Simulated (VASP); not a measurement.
Level of theory: revTPSS meta-GGA, VASP's PBE PAW potentials (set 64) (plane waves; VASP). For the first row: Numerical set-up: 520 eV cut-off, 13×13×13 Γ-centred mesh, first-order Methfessel-Paxton smearing of 0.10 eV, potentials Al Fe.

```csv
system,energy (eV/atom)
FeAl (CsCl type),-5.8452
Al (fcc),-5.3095
Fe (bcc),-5.8332
```

FeAl was run without magnetic moments and bcc Fe as a ferromagnet; a ferromagnetic state of FeAl, which could lie lower at this level, was not tried. The references are the elements' solids at the same level; no temperature or zero-point terms are added.

Question: What is the formation energy per atom of non-magnetic FeAl?

Answer: The references average (1×(-5.3095) + 1×(-5.8332))/2 = -5.5713 eV, so the formation energy is -5.8452 − (-5.5713) = -0.274 eV/atom.
